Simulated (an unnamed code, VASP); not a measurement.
# Cross-check of Te2Mo between VASP and the unnamed code, part 2 of 3

Aim: how closely do two programs agree when they are given the same cell, functional and k mesh? The cell is taken from a series of runs on this material, whose earlier steps may have relaxed, scaled, displaced or heated it; both programs get it as it stands.

VASP 6.6.1 and the unnamed code.

So far: Starting point; the unnamed code: zone-centre phonons, PBEsol, pair 1.

### 3. VASP: zone-centre phonons, PBEsol, pair 1

Level of this step: PBEsol, no spin polarisation; plane waves and PAW (Mo_sv, Te) (VASP).

The same cell, functional and mesh now go to VASP, with its own data sets.

Lines of VASP's logs that name or quote its potential files are left out.

INCAR

```
SYSTEM = Te2Mo
PREC = Accurate
ENCUT = 500
EDIFF = 1E-08
NELM = 120
ISMEAR = 0
SIGMA = 0.01
LREAL = .FALSE.
ALGO = Normal
GGA = PS
NBANDS = 19
LASPH = .TRUE.
LORBIT = 11
LWAVE = .FALSE.
LCHARG = .FALSE.
ISIF = 2
IBRION = 8
GGA_COMPAT = .FALSE.
EFERMI = MIDGAP
NELMDL = -8
KPAR = 2
```

POSCAR

```
Te2Mo
1.0
    3.3862468047      0.0000000000      0.0000000000
   -1.6931234024      2.9325757564      0.0000000000
    0.0000000000      0.0000000000     31.0000000000
Mo Te
1 2
Direct
    0.3333333333      0.6666666667      0.3225806452
    0.6666666666      0.3333333334      0.3821159856
    0.6666666666      0.3333333334      0.2630453048
```

KPOINTS

```
Automatic mesh
0
Gamma
9 9 1
0 0 0
```

The projector-augmented-wave data sets are Mo_sv and Te (PBE family, release 64).

Run with:

```
$ mpirun -np 2 vasp_std
```

Numbers of over 12 decimals in the logs are rounded to 6 here.

The program printed:

```text
[banner, memory and clock lines left out]
running    2 mpi-ranks, on    1 nodes
 distrk:  each k-point on    1 cores,    2 groups
 distr:  one band on    1 cores,    1 groups

 POSCAR found type information on POSCAR MoTe
 POSCAR found :  2 types and       3 ions
|                                                                             |
|               ----> ADVICE to this user running VASP <----                  |
|                                                                             |
|     You enforced a specific xc type in the INCAR file but a different       |
|     [... a line on the potential file left out ...]
|     I HOPE YOU KNOW WHAT YOU ARE DOING!                                     |
|                                                                             |

 LDA part: xc-table for (Slater+PW92), standard interpolation
 POSCAR, INCAR and KPOINTS ok, starting setup
 FFT: planning ... GRIDC
 FFT: planning ... GRID_SOFT
 FFT: planning ... GRID
 WAVECAR not read
 entering main loop
       N       E                     dE             d eps       ncg     rms          rms(c)
DAV:   1     0.130475839469E+03    0.13048E+03   -0.12002E+04   648   0.966E+02
DAV:   2    -0.104475784707E+02   -0.14092E+03   -0.13802E+03   648   0.196E+02
DAV:   3    -0.201336985145E+02   -0.96861E+01   -0.95656E+01   639   0.459E+01
DAV:   4    -0.203076576412E+02   -0.17396E+00   -0.17363E+00   699   0.622E+00
DAV:   5    -0.203092291789E+02   -0.15715E-02   -0.15714E-02   630   0.655E-01
DAV:   6    -0.203092725829E+02   -0.43404E-04   -0.43404E-04   690   0.869E-02
DAV:   7    -0.203092731216E+02   -0.53872E-06   -0.53842E-06   617   0.957E-03
DAV:   8    -0.203092731403E+02   -0.18656E-07   -0.18378E-07   693   0.138E-03    0.178E+01
DAV:   9    -0.197709765385E+02    0.53830E+00   -0.29833E+00   496   0.108E+01    0.644E+00
DAV:  10    -0.197527096167E+02    0.18267E-01   -0.32123E+00   471   0.812E+00    0.413E+00
DAV:  11    -0.195456596309E+02    0.20705E+00   -0.11472E+00   462   0.550E+00    0.159E+00
DAV:  12    -0.195497059666E+02   -0.40463E-02   -0.79956E-02   549   0.149E+00    0.104E+00
DAV:  13    -0.195417573819E+02    0.79486E-02   -0.41564E-02   514   0.122E+00    0.180E-01
DAV:  14    -0.195418017570E+02   -0.44375E-04   -0.12758E-03   541   0.221E-01    0.106E-01
[...]
DAV:  25    -0.195428007879E+02   -0.18832E-05   -0.30106E-08   498   0.572E-04    0.629E-04
DAV:  26    -0.195428021833E+02   -0.13954E-05   -0.18137E-08   452   0.620E-04    0.451E-04
DAV:  27    -0.195428029048E+02   -0.72155E-06   -0.34052E-09   441   0.272E-04    0.366E-04
DAV:  28    -0.195428031043E+02   -0.19953E-06    0.22185E-09   397   0.119E-04    0.195E-04
DAV:  29    -0.195428032275E+02   -0.12316E-06    0.19336E-09   386   0.138E-04    0.369E-05
DAV:  30    -0.195428032543E+02   -0.26800E-07    0.28515E-09   334   0.503E-05    0.303E-05
DAV:  31    -0.195428032658E+02   -0.11460E-07    0.29453E-09   294   0.246E-05    0.121E-05
DAV:  32    -0.195428032676E+02   -0.18103E-08    0.29840E-09   288   0.125E-05
   1 F= -.19542803E+02 E0= -.19542803E+02  d E =0.000000E+00
 Linear response reoptimize wavefunctions to high precision
DAV:   1    -0.195428032689E+02   -0.12751E-08    0.29954E-09   286   0.828E-06
DAV:   2    -0.195428032689E+02   -0.34561E-10    0.29929E-09   288   0.283E-06
DAV:   3    -0.195428032690E+02   -0.89130E-10    0.29880E-09   261   0.130E-06
 Linear response DOF=           4
 Linear response progress:
  Degree of freedom:   1/  4
       N       E                     dE             d eps       ncg     rms          rms(c)
RMM:   1    -0.774443780662E+00   -0.77444E+00    0.42478E+00  1676   0.208E+01
RMM:   2    -0.572484221468E+00    0.20196E+00   -0.30834E-01  2370   0.368E+00    0.129E-01
RMM:   3    -0.572595957540E+00   -0.11174E-03   -0.62906E-03  2966   0.518E-01    0.662E-02
RMM:   4    -0.571842155104E+00    0.75380E-03   -0.54459E-04  3387   0.144E-01    0.270E-02
RMM:   5    -0.571654758247E+00    0.18740E-03   -0.66409E-05  3473   0.430E-02    0.458E-03
RMM:   6    -0.571703599511E+00   -0.48841E-04   -0.21189E-05  3367   0.141E-02    0.166E-03
RMM:   7    -0.571715967638E+00   -0.12368E-04   -0.12873E-05  3528   0.548E-03    0.113E-03
RMM:   8    -0.571727219884E+00   -0.11252E-04   -0.83374E-06  3332   0.279E-03    0.637E-04
RMM:   9    -0.571730675418E+00   -0.34555E-05   -0.40350E-06  3317   0.137E-03    0.714E-05
RMM:  10    -0.571730644314E+00    0.31104E-07   -0.23628E-06  3797   0.659E-04    0.491E-05
RMM:  11    -0.571731189993E+00   -0.54568E-06   -0.14899E-06  3538   0.339E-04    0.244E-05
RMM:  12    -0.571731676956E+00   -0.48696E-06   -0.73154E-07  3447   0.206E-04    0.109E-05
RMM:  13    -0.571731747515E+00   -0.70560E-07   -0.48687E-07  3771   0.107E-04    0.715E-06
RMM:  14    -0.571731925949E+00   -0.17843E-06   -0.26959E-07  3393   0.663E-05    0.213E-06
RMM:  15    -0.571731943203E+00   -0.17254E-07   -0.13839E-07  3771   0.359E-05    0.146E-06
RMM:  16    -0.571731967305E+00   -0.24101E-07   -0.70499E-08  3473   0.205E-05    0.104E-06
RMM:  17    -0.571731970797E+00   -0.34923E-08   -0.47784E-08  2503   0.122E-05    0.102E-06
 first order change of Fermi-energy   0.95921E-04
 force on displaced ion       1 direction 1 : -14.776  -0.001   0.000
 Linear response progress:
  Degree of freedom:   2/  4
       N       E                     dE             d eps       ncg     rms          rms(c)
RMM:   1    -0.933202096557E+00   -0.93320E+00    0.46450E+00   521   0.210E+01
RMM:   2    -0.736742007256E+00    0.19646E+00   -0.30846E-01   680   0.336E+00    0.146E-01
RMM:   3    -0.735898837772E+00    0.84317E-03   -0.33231E-03   768   0.440E-01    0.837E-02
RMM:   4    -0.735049952324E+00    0.84889E-03    0.74823E-04   882   0.117E-01    0.473E-02
RMM:   5    -0.734693722214E+00    0.35623E-03   -0.20407E-05   811   0.431E-02    0.162E-02
RMM:   6    -0.734669469995E+00    0.24252E-04    0.61596E-05   883   0.154E-02    0.412E-03
RMM:   7    -0.734697204080E+00   -0.27734E-04    0.11809E-04   804   0.568E-03    0.271E-03
RMM:   8    -0.734708660699E+00   -0.11457E-04    0.43499E-06   964   0.151E-03    0.254E-03
RMM:   9    -0.734705032641E+00    0.36281E-05    0.57935E-07   838   0.111E-03    0.799E-04
RMM:  10    -0.734705423280E+00   -0.39064E-06   -0.27411E-06   797   0.613E-04    0.707E-04
RMM:  11    -0.734705517798E+00   -0.94518E-07    0.68687E-07   923   0.199E-04    0.494E-04
RMM:  12    -0.734707443120E+00   -0.19253E-05   -0.15273E-08   860   0.460E-04    0.228E-04
RMM:  13    -0.734707564486E+00   -0.12137E-06   -0.10139E-07   916   0.237E-04    0.391E-04
RMM:  14    -0.734706698363E+00    0.86612E-06    0.63166E-07   804   0.182E-04    0.748E-05
RMM:  15    -0.734706732487E+00   -0.34123E-07    0.18329E-07   915   0.538E-05    0.307E-05
RMM:  16    -0.734706603440E+00    0.12905E-06   -0.42541E-08   861   0.779E-05    0.482E-05
RMM:  17    -0.734706614930E+00   -0.11490E-07   -0.59869E-08   878   0.262E-05    0.375E-05
RMM:  18    -0.734706721915E+00   -0.10698E-06   -0.13952E-07   851   0.290E-05    0.733E-06
RMM:  19    -0.734706729642E+00   -0.77275E-08   -0.11154E-07   892   0.168E-05    0.132E-05
RMM:  20    -0.734706693859E+00    0.35783E-07   -0.48039E-08   825   0.126E-05    0.151E-06
RMM:  21    -0.734706693444E+00    0.41537E-09   -0.19728E-08   737   0.392E-06    0.312E-07
 first order change of Fermi-energy  -0.23833E-03
 force on displaced ion       1 direction 3 :  -0.000   0.000 -22.844
 Linear response progress:
  Degree of freedom:   3/  4
       N       E                     dE             d eps       ncg     rms          rms(c)
RMM:   1    -0.386437302293E-01   -0.38644E-01   -0.14025E-02  3831   0.937E-01
RMM:   2    -0.352750281404E-01    0.33687E-02   -0.38637E-03  2656   0.298E-01    0.740E-02
RMM:   3    -0.353228459399E-01   -0.47818E-04   -0.27206E-04  2689   0.732E-02    0.415E-02
RMM:   4    -0.353295392820E-01   -0.66933E-05   -0.31108E-05  2764   0.228E-02    0.250E-02
RMM:   5    -0.353399781730E-01   -0.10439E-04   -0.78724E-06  2629   0.152E-02    0.271E-03
RMM:   6    -0.353337730912E-01    0.62051E-05   -0.77375E-07  2860   0.375E-03    0.771E-04
RMM:   7    -0.353312598722E-01    0.25132E-05    0.44500E-07  2915   0.113E-03    0.545E-04
RMM:   8    -0.353306875331E-01    0.57234E-06    0.12836E-07  2794   0.274E-04    0.163E-04
RMM:   9    -0.353306462265E-01    0.41307E-07   -0.11252E-08  2667   0.139E-04    0.502E-05
RMM:  10    -0.353306643106E-01   -0.18084E-07    0.27780E-08  2957   0.505E-05    0.258E-05
RMM:  11    -0.353306521127E-01    0.12198E-07    0.22901E-10  2864   0.169E-05    0.599E-06
RMM:  12    -0.353306508694E-01    0.12432E-08   -0.45953E-09  2847   0.541E-06    0.108E-06
 first order change of Fermi-energy   0.72820E-04
 force on displaced ion       2 direction 1 :  -6.992  -0.000   0.001
 Linear response progress:
  Degree of freedom:   4/  4
       N       E                     dE             d eps       ncg     rms          rms(c)
RMM:   1    -0.951307145001E-01   -0.95131E-01    0.24633E-02  1110   0.115E+00
RMM:   2    -0.905165565652E-01    0.46142E-02   -0.60169E-03   781   0.355E-01    0.208E-01
RMM:   3    -0.904296334810E-01    0.86923E-04   -0.90587E-04   718   0.176E-01    0.199E-01
RMM:   4    -0.903757754974E-01    0.53858E-04   -0.14750E-04   717   0.750E-02    0.131E-01
RMM:   5    -0.904421044603E-01   -0.66329E-04   -0.96679E-05   711   0.645E-02    0.114E-01
RMM:   6    -0.904060723384E-01    0.36032E-04   -0.98878E-05   719   0.645E-02    0.100E-02
RMM:   7    -0.904113684470E-01   -0.52961E-05   -0.77449E-06   814   0.166E-02    0.916E-03
RMM:   8    -0.904115566485E-01   -0.18820E-06   -0.10765E-06   820   0.363E-03    0.116E-02
RMM:   9    -0.904131922658E-01   -0.16356E-05   -0.68247E-07   728   0.455E-03    0.637E-03
RMM:  10    -0.904148643182E-01   -0.16721E-05   -0.28283E-07   766   0.115E-03    0.528E-03
RMM:  11    -0.904186404665E-01   -0.37761E-05   -0.24178E-07   737   0.681E-04    0.292E-03
RMM:  12    -0.904211717694E-01   -0.25313E-05   -0.70411E-08   807   0.470E-04    0.163E-03
RMM:  13    -0.904232443169E-01   -0.20725E-05   -0.11692E-07   821   0.591E-04    0.548E-04
RMM:  14    -0.904239165822E-01   -0.67227E-06    0.31443E-09   848   0.207E-04    0.164E-04
RMM:  15    -0.904242378453E-01   -0.32126E-06    0.72336E-08   803   0.224E-04    0.108E-04
RMM:  16    -0.904242247980E-01    0.13047E-07   -0.45772E-08   802   0.846E-05    0.116E-04
RMM:  17    -0.904242052851E-01    0.19513E-07    0.58289E-08   823   0.736E-05    0.964E-05
RMM:  18    -0.904242321857E-01   -0.26901E-07    0.67764E-08   835   0.489E-05    0.609E-05
RMM:  19    -0.904242561962E-01   -0.24010E-07    0.94068E-08   826   0.328E-05    0.304E-05
RMM:  20    -0.904242608078E-01   -0.46117E-08    0.37021E-08   797   0.146E-05    0.101E-05
 first order change of Fermi-energy   0.43406E+00
 force on displaced ion       2 direction 3 :   0.000  -0.000 -12.852
 Linear response finished
```

From OUTCAR (step 3):

```text
ion  position               nearest neighbor table
   1  0.333  0.667  0.323-   3 2.69   2 2.69   3 2.69   2 2.69   3 2.69   2 2.69
   2  0.667  0.333  0.382-   1 2.69   1 2.69   1 2.69
   3  0.667  0.333  0.263-   1 2.69   1 2.69   1 2.69

  LATTYP: Found a hexagonal cell.
 ALAT       =     3.3862468047
 C/A-ratio  =     9.1546782582

 Subroutine GETGRP returns: Found 12 space group operations
 (whereof  6 operations were pure point group operations)

The static configuration has the point symmetry C_3v.
 The point group associated with its full space group is D_3h.

 Found     12 irreducible k-points:

   k-points           NKPTS =     12   k-points in BZ     NKDIM =     12   number of bands    NBANDS=     19

   dimension x,y,z NGX =    28 NGY =   28 NGZ =  240
   dimension x,y,z NGXF=    56 NGYF=   56 NGZF=  480

   ENCUT  =  500.0 eV  36.75 Ry    6.06 a.u.   6.17  6.17 56.52*2*pi/ulx,y,z

   NELECT =      26.0000    total number of electrons

 k-points in reciprocal lattice and weights: Automatic mesh
   0.00000000  0.00000000  0.00000000       0.012
   0.11111111  0.00000000  0.00000000       0.074
   0.22222222  0.00000000  0.00000000       0.074
   0.33333333  0.00000000  0.00000000       0.074
   0.44444444  0.00000000  0.00000000       0.074
   0.11111111  0.11111111  0.00000000       0.074
   0.22222222  0.11111111  0.00000000       0.148
   0.33333333  0.11111111  0.00000000       0.148
   0.44444444  0.11111111  0.00000000       0.074
   0.22222222  0.22222222  0.00000000       0.074
   0.33333333  0.22222222  0.00000000       0.148
   0.33333333  0.33333333  0.00000000       0.025

 average (electrostatic) potential at core
       1 -82.7439       2 -95.6273       3 -95.6273

  Total        2.4079633      2.4079633      0.1027249     -0.0000000      0.0000000      0.0000000
  in kB       12.5323037     12.5323037      0.5346344     -0.0000000      0.0000000      0.0000000
  external PRESSURE =       8.5330806 kB  Pullay stress =       0.0000000 kB

  energy-cutoff  :      500.00
  volume of cell :      307.84
      direct lattice vectors                 reciprocal lattice vectors
     3.386246805  0.000000000  0.000000000     0.295312202  0.170498579  0.000000000
    -1.693123402  2.932575756  0.000000000     0.000000000  0.340997158  0.000000000
     0.000000000  0.000000000 31.000000000     0.000000000  0.000000000  0.032258065

 POSITION                                       TOTAL-FORCE (eV/Angst)
 -----------------------------------------------------------------------------------
     -0.00000      1.95505     10.00000         0.000000      0.000000      0.000000
      1.69312      0.97753     11.84560        -0.000000      0.000000      0.030013
      1.69312      0.97753      8.15440        -0.000000      0.000000     -0.030013
 -----------------------------------------------------------------------------------
    total drift:                                0.000001     -0.000000      0.000006

 Eigenvectors and eigenvalues of the dynamical matrix
 ----------------------------------------------------

   1 f  =    8.948418 THz    56.224568 2PiTHz  298.487094 cm-1    37.007666 meV
             X         Y         Z           dx          dy          dz
     -0.000000  1.955051 10.000000    -0.000000   -0.000000    0.852491
      1.693123  0.977525 11.845596     0.000000    0.000000   -0.369634
      1.693123  0.977525  8.154404     0.000000    0.000000   -0.369634

   2 f  =    7.196037 THz    45.214032 2PiTHz  240.033945 cm-1    29.760403 meV
             X         Y         Z           dx          dy          dz
     -0.000000  1.955051 10.000000     0.342949   -0.780567   -0.000000
      1.693123  0.977525 11.845596    -0.148641    0.338314    0.000000
      1.693123  0.977525  8.154404    -0.148641    0.338314   -0.000000

   3 f  =    7.196037 THz    45.214032 2PiTHz  240.033945 cm-1    29.760403 meV
             X         Y         Z           dx          dy          dz
     -0.000000  1.955051 10.000000     0.780567    0.342949    0.000000
      1.693123  0.977525 11.845596    -0.338314   -0.148641   -0.000000
      1.693123  0.977525  8.154404    -0.338314   -0.148641    0.000000

   4 f  =    5.229968 THz    32.860859 2PiTHz  174.452960 cm-1    21.629401 meV
             X         Y         Z           dx          dy          dz
     -0.000000  1.955051 10.000000    -0.000000   -0.000000   -0.000000
      1.693123  0.977525 11.845596     0.000000    0.000000   -0.707107
      1.693123  0.977525  8.154404     0.000000    0.000000    0.707107

   5 f  =    3.555834 THz    22.341967 2PiTHz  118.609869 cm-1    14.705743 meV
             X         Y         Z           dx          dy          dz
     -0.000000  1.955051 10.000000    -0.000000    0.000000   -0.000000
      1.693123  0.977525 11.845596    -0.284431    0.647378   -0.000000
      1.693123  0.977525  8.154404     0.284431   -0.647378   -0.000000

   6 f  =    3.555834 THz    22.341967 2PiTHz  118.609869 cm-1    14.705743 meV
             X         Y         Z           dx          dy          dz
     -0.000000  1.955051 10.000000     0.000000    0.000000   -0.000000
      1.693123  0.977525 11.845596    -0.647378   -0.284431   -0.000000
      1.693123  0.977525  8.154404     0.647378    0.284431    0.000000

   7 f/i=    0.000350 THz     0.002196 2PiTHz    0.011660 cm-1     0.001446 meV
             X         Y         Z           dx          dy          dz
     -0.000000  1.955051 10.000000    -0.000000    0.000000    0.522742
      1.693123  0.977525 11.845596    -0.000000    0.000000    0.602802
      1.693123  0.977525  8.154404    -0.000000    0.000000    0.602802

   8 f/i=    0.000996 THz     0.006257 2PiTHz    0.033218 cm-1     0.004119 meV
             X         Y         Z           dx          dy          dz
     -0.000000  1.955051 10.000000     0.446286    0.271900   -0.000000
      1.693123  0.977525 11.845596     0.514842    0.313668   -0.000000
      1.693123  0.977525  8.154404     0.514842    0.313668   -0.000000

   9 f/i=    0.000996 THz     0.006257 2PiTHz    0.033218 cm-1     0.004119 meV
             X         Y         Z           dx          dy          dz
     -0.000000  1.955051 10.000000    -0.271900    0.446286   -0.000000
      1.693123  0.977525 11.845596    -0.313668    0.514842   -0.000000
      1.693123  0.977525  8.154404    -0.313668    0.514842   -0.000000

 ELASTIC MODULI CONTR FROM IONIC RELAXATION (kBar)
 Direction    XX          YY          ZZ          XY          YZ          ZX
 --------------------------------------------------------------------------------
 XX         -90.6207    -57.2624   -193.1879      0.0000     -0.0000     -0.0000
 YY         -57.2624    -90.6207   -193.1879      0.0000      0.0000     -0.0000
 ZZ        -193.1879   -193.1879   -504.7440      0.0000     -0.0000     -0.0000
 XY           0.0000      0.0000      0.0000    -16.6791      0.0000      0.0000
 YZ          -0.0000     -0.0000     -0.0000      0.0000   -242.9637      0.0000
 ZX          -0.0000     -0.0000     -0.0000      0.0000      0.0000   -184.4725
 --------------------------------------------------------------------------------
```

This run has no spin polarisation, so a moment on Mo, if there is one, isn't seen.

### 4. Differences

Known differences besides the potentials themselves: fixed occupations in the unnamed code, narrow Gaussian smearing in VASP; the unnamed code cuts the interaction across the vacuum, VASP repeats the sheet without a dipole correction; the data sets hold 46 valence electrons in the unnamed code (on its PAW soft_1 files) and 26 in VASP; the cutoff is 420 eV in the unnamed code and 500 eV in VASP; the unnamed code makes its cores anew for this functional, VASP keeps those of its PBE data sets. Total energies have different zeros and are not compared.

Both answers:

```tsv
quantity	unnamed code	VASP	difference
optical mode 1 to 2 (cm⁻¹)	118.6	118.6	+0.00 %
optical mode 3 (cm⁻¹)	173.8	174.5	-0.36 %
optical mode 4 to 5 (cm⁻¹)	240.0	240.0	-0.02 %
optical mode 6 (cm⁻¹)	297.5	298.5	-0.33 %
```

Modes are paired by rising frequency, not by their patterns, so a pair may set unlike modes beside each other; they are those without the splitting of longitudinal modes. Where the cell holds vacuum, a pressure given here is an average over it and none of the material.

[end of part 2 of 3]

[Lines on the potential files, build, host, timing and source positions are cut from VASP's logs without a mark.]

[Logs are printed without paths, hosts, clocks, repeated set-up lines and the standing remarks that a program may print on its own settings, such as how far it seeks lower states.]

[Hosts, paths, dates, database ids (printed as entryN), source tags and the programs' standing remarks are cut or masked in the printed files.]

[VASP runs that did not converge can be left out without a line of their own.]
